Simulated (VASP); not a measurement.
Input for VASP

### INCAR
```
SYSTEM = Li2Se
PREC = Accurate
ENCUT = 520
EDIFF = 1E-6
NELM = 100
ALGO = Normal
LREAL = .FALSE.
LASPH = .TRUE.
ISMEAR = 0
SIGMA = 0.8
GGA = PE
LMAXMIX = 4
LWAVE = .FALSE.
LCHARG = .FALSE.
ISIF = 2
```

KPOINTS:
```
Automatic mesh
0
Gamma
5 5 5
0 0 0
```

### POSCAR
```
Li2Se
1
    0.0000000000     3.0600000000     3.0600000000
    3.0600000000     0.0000000000     3.0600000000
    3.0600000000     3.0600000000     0.0000000000
Li Se
2 1
Direct
  0.2500000000   0.2500000000   0.2500000000
  0.7500000000   0.7500000000   0.7500000000
  0.0000000000   0.0000000000   0.0000000000
```

POTCAR, in this order: Li_sv Se (PBE.64 set). Program: vasp_std.

Does this input run properly? What does VASP do?

There is a fault: SIGMA is far too large. The run ends without an error. Against the sound run, the energy per atom (σ→0) stays essentially unchanged; the pressure stays essentially unchanged; the band gap hardly moves.

File standard output:
```
 POSCAR found type information on POSCAR LiSe
 POSCAR found :  2 types and       3 ions
 Reading from existing POTCAR
 Reading from existing POTCAR
 LDA part: xc-table for (Slater+PW92), standard interpolation
 POSCAR, INCAR and KPOINTS ok, starting setup
 WAVECAR not read
 entering main loop
       N       E                     dE             d eps       ncg     rms          rms(c)
DAV:   1     0.366264521668E+02    0.36626E+02   -0.57795E+03   200   0.116E+03
DAV:   2    -0.574832447885E+01   -0.42375E+02   -0.40491E+02   256   0.181E+02
DAV:   3    -0.110252333831E+02   -0.52769E+01   -0.52574E+01   360   0.534E+01
DAV:   4    -0.112992106509E+02   -0.27398E+00   -0.27358E+00   282   0.123E+01
DAV:   5    -0.113050796049E+02   -0.58690E-02   -0.58687E-02   310   0.181E+00    0.271E+00
DAV:   6    -0.111188172436E+02    0.18626E+00   -0.34646E-01   212   0.259E+00    0.168E+00
DAV:   7    -0.111057585252E+02    0.13059E-01   -0.16205E-01   258   0.191E+00    0.730E-01
DAV:   8    -0.111143232303E+02   -0.85647E-02   -0.21569E-02   256   0.104E+00    0.204E-01
DAV:   9    -0.111144310109E+02   -0.10778E-03   -0.13644E-03   270   0.215E-01    0.102E-01
DAV:  10    -0.111148346550E+02   -0.40364E-03   -0.70992E-04   216   0.157E-01    0.394E-02
DAV:  11    -0.111148410947E+02   -0.64398E-05   -0.70915E-05   270   0.491E-02    0.174E-02
DAV:  12    -0.111148428639E+02   -0.17691E-05   -0.15274E-05   216   0.234E-02    0.328E-03
DAV:  13    -0.111148426369E+02    0.22692E-06   -0.38626E-07   240   0.399E-03
   1 F= -.11114843E+02 E0= -.11114247E+02  d E =-.119224E-02
```

**OUTCAR**
```
------------------------ aborting loop because EDIFF is reached ----------------------------------------
  FORCE on cell =-STRESS in cart. coord.  units (eV):
  Direction    XX          YY          ZZ          XY          YZ          ZX
  --------------------------------------------------------------------------------------
  Total       -0.6106633     -0.6106633     -0.6106633      0.0000000      0.0000000      0.0000000
  in kB      -17.0733247    -17.0733247    -17.0733247      0.0000000      0.0000000      0.0000000
  external PRESSURE =     -17.0733247 kB  Pullay stress =       0.0000000 kB
  volume of cell :       57.31
      direct lattice vectors                 reciprocal lattice vectors
     0.000000000  3.060000000  3.060000000    -0.163398693  0.163398693  0.163398693
     3.060000000  0.000000000  3.060000000     0.163398693 -0.163398693  0.163398693
     3.060000000  3.060000000  0.000000000     0.163398693  0.163398693 -0.163398693
 POSITION                                       TOTAL-FORCE (eV/Angst)
 -----------------------------------------------------------------------------------
      1.53000      1.53000      1.53000         0.000000      0.000000     -0.000000
      4.59000      4.59000      4.59000         0.000000      0.000000     -0.000000
      0.00000      0.00000      0.00000        -0.000000     -0.000000      0.000000
 -----------------------------------------------------------------------------------
    total drift:                                0.000000     -0.000000      0.000000
  FREE ENERGIE OF THE ION-ELECTRON SYSTEM (eV)
  ---------------------------------------------------
  free  energy   TOTEN  =       -11.1148426369 eV

  energy  without entropy=      -11.1136503966  energy(sigma->0) =      -11.11424652
```
(Selected blocks of OUTCAR.)

To mend it, set SIGMA = 0.05.

The mended run (PBE GGA, plane waves, VASP's PBE PAW potentials (set 64)) converges, and its OSZICAR ends with
```
   1 F= -.11114743E+02 E0= -.11114743E+02  d E =-.297793E-14
```

The compound is Li2Se in the antifluorite structure. The cell was not relaxed at this level.
